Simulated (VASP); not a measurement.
A convergence study with VASP on TiAl (L1_0): a few settings are varied, all else stays as given below, so the limit is that of these other settings. The cell's lengths are 1 % over those of the tabulated start and one atom is moved, so it is off equilibrium.

```
AlTi
1.0
    2.85830     0.00000     0.00000
    0.00000     2.85830     0.00000
    0.00000     0.00000     4.11070
Ti Al
1 1
Cartesian
  0.00000   0.00000   0.00000
  1.48975   1.42915   2.05535
```

Computed with PBE GGA, VASP's PBE PAW potentials (set 64) (plane waves; VASP). The last row used: 550 eV cut-off, 10×10×7 Γ-centred mesh, first-order Methfessel-Paxton smearing of 0.10 eV, potentials Ti_sv Al.

```json
[
 {"setting": "ALGO = Normal, EDIFF = 1E-2", "E (eV/atom)": "-6.1845", "pressure (GPa)": "-5.18", "largest force (eV/Å)": "0.241", "electronic steps": "9"},
 {"setting": "ALGO = Normal, EDIFF = 1E-3", "E (eV/atom)": "-6.1848", "pressure (GPa)": "-4.67", "largest force (eV/Å)": "0.242", "electronic steps": "10"},
 {"setting": "ALGO = Normal, EDIFF = 1E-4", "E (eV/atom)": "-6.1847", "pressure (GPa)": "-3.98", "largest force (eV/Å)": "0.242", "electronic steps": "11"},
 {"setting": "ALGO = Normal, EDIFF = 1E-5", "E (eV/atom)": "-6.1848", "pressure (GPa)": "-3.53", "largest force (eV/Å)": "0.242", "electronic steps": "12"},
 {"setting": "ALGO = Normal, EDIFF = 1E-6", "E (eV/atom)": "-6.1848", "pressure (GPa)": "-3.50", "largest force (eV/Å)": "0.242", "electronic steps": "13"},
 {"setting": "ALGO = Normal, EDIFF = 1E-7", "E (eV/atom)": "-6.1848", "pressure (GPa)": "-3.49", "largest force (eV/Å)": "0.242", "electronic steps": "15"},
 {"setting": "ALGO = Normal, EDIFF = 1E-8", "E (eV/atom)": "-6.1848", "pressure (GPa)": "-3.49", "largest force (eV/Å)": "0.242", "electronic steps": "16"},
 {"setting": "ALGO = Normal, EDIFF = 1E-9", "E (eV/atom)": "-6.1848", "pressure (GPa)": "-3.49", "largest force (eV/Å)": "0.242", "electronic steps": "16"},
 {"setting": "ALGO = Fast, EDIFF = 1E-2", "E (eV/atom)": "-6.1836", "pressure (GPa)": "-10.58", "largest force (eV/Å)": "0.252", "electronic steps": "10"},
 {"setting": "ALGO = Fast, EDIFF = 1E-3", "E (eV/atom)": "-6.1843", "pressure (GPa)": "-3.27", "largest force (eV/Å)": "0.241", "electronic steps": "13"},
 {"setting": "ALGO = Fast, EDIFF = 1E-4", "E (eV/atom)": "-6.1846", "pressure (GPa)": "-3.69", "largest force (eV/Å)": "0.242", "electronic steps": "18"},
 {"setting": "ALGO = Fast, EDIFF = 1E-5", "E (eV/atom)": "-6.1847", "pressure (GPa)": "-3.57", "largest force (eV/Å)": "0.242", "electronic steps": "24"},
 {"setting": "ALGO = Fast, EDIFF = 1E-6", "E (eV/atom)": "-6.1847", "pressure (GPa)": "-3.52", "largest force (eV/Å)": "0.242", "electronic steps": "34"},
 {"setting": "ALGO = All, EDIFF = 1E-2", "E (eV/atom)": "-6.1830", "pressure (GPa)": "-4.59", "largest force (eV/Å)": "0.242", "electronic steps": "12"},
 {"setting": "ALGO = All, EDIFF = 1E-3", "E (eV/atom)": "-6.1845", "pressure (GPa)": "-3.57", "largest force (eV/Å)": "0.243", "electronic steps": "14"},
 {"setting": "ALGO = All, EDIFF = 1E-4", "E (eV/atom)": "-6.1847", "pressure (GPa)": "-3.59", "largest force (eV/Å)": "0.242", "electronic steps": "17"},
 {"setting": "ALGO = All, EDIFF = 1E-5", "E (eV/atom)": "-6.1847", "pressure (GPa)": "-3.48", "largest force (eV/Å)": "0.242", "electronic steps": "21"},
 {"setting": "ALGO = All, EDIFF = 1E-6", "E (eV/atom)": "-6.1848", "pressure (GPa)": "-3.50", "largest force (eV/Å)": "0.242", "electronic steps": "25"},
 {"setting": "ALGO = All, EDIFF = 1E-7", "E (eV/atom)": "-6.1848", "pressure (GPa)": "-3.48", "largest force (eV/Å)": "0.242", "electronic steps": "29"},
 {"setting": "ALGO = All, EDIFF = 1E-8", "E (eV/atom)": "-6.1848", "pressure (GPa)": "-3.49", "largest force (eV/Å)": "0.242", "electronic steps": "31"},
 {"setting": "ALGO = All, EDIFF = 1E-9", "E (eV/atom)": "-6.1848", "pressure (GPa)": "-3.49", "largest force (eV/Å)": "0.242", "electronic steps": "40"}
]
```

Left out are rungs that failed or repeat a setting and relaxations that didn't move; long series are thinned to 24 rows.

The compound is TiAl in the L1_0 structure. The cell was not relaxed at this level, it is distorted from the ideal structure. The electron count is odd and the run is not spin-polarised, which forces a metal.
